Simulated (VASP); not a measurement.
VASP runs on CoPdO$_{2}$ (space group R-3m) share one base input (PBE GGA, plane waves, VASP's PBE PAW potentials (set 64)) and change the settings named in each case.

INCAR:
```
# general
SYSTEM  = CoPdO2
PREC    = Accurate
ENCUT   = 400   # plane-wave cut-off (eV)
LREAL   = F   # projection in real space or not
LASPH   = T

# electronic loop
EDIFF   = 1E-6   # SCF stop (eV)
NELM    = 100   # most electronic steps
ALGO    = Normal   # blocked Davidson
LMAXMIX = 4

# smearing
ISMEAR  = -1   # Fermi-Dirac
SIGMA   = 0.1   # width (eV)

# functional
GGA     = PE   # PBE

# spin
ISPIN   = 2

# ions
ISIF    = 2

# output
LWAVE   = F
LCHARG  = F
LORBIT  = 11
```

KPOINTS:
```
Automatic mesh
0
Gamma
 9 9 9
0 0 0
```

### POSCAR
```
CoPdO2
1
    1.3963270000     0.8061700000     5.8106130000
   -1.3963270000     0.8061700000     5.8106130000
    0.0000000000    -1.6123400000     5.8106130000
Co Pd O
1 1 2
Direct
  0.5000000000   0.5000000000   0.5000000000
  0.0000000000   0.0000000000   0.0000000000
  0.8875260000   0.8875260000   0.8875260000
  0.1124740000   0.1124740000   0.1124740000
```

POTCAR, in this order: Co Pd O (PBE.64 set). Program: vasp_std. The INCAR's line for the spin-polarised start is left out here.

The input is changed, and against the base run the pressure rises by 15.48 GPa; the largest force rises by 2.181 eV/Å; the cell moment rises by 2.08 μB. Name the change that produced these shifts.
A) LDAU = .TRUE., LDAUJ = 0 0 0, LDAUL = 2 -1 -1, LDAUTYPE = 2, LDAUU = 8.0 0 0
B) KPOINTS 5×5×5 Γ-centred mesh
C) GGA = PS

A, LDAU = .TRUE., LDAUJ = 0 0 0, LDAUL = 2 -1 -1, LDAUTYPE = 2, LDAUU = 8.0 0 0

At this cut-off the stress carries a Pulay error, which pulls relaxed volumes low. Both runs started with 3 μB on Co. The base run ends with no moment, as expected for low-spin Co³⁺ in this non-magnetic compound, while the U run ends in a magnetic state, so the shifts in pressure and force include a change of spin state. Other starting moments and spin orders were not tried, and that state may not be the lowest at this U.

The structure comes from a computed database's CoPdO2 entry; how it stands against other phases isn't given here. The cell was not relaxed at this level.
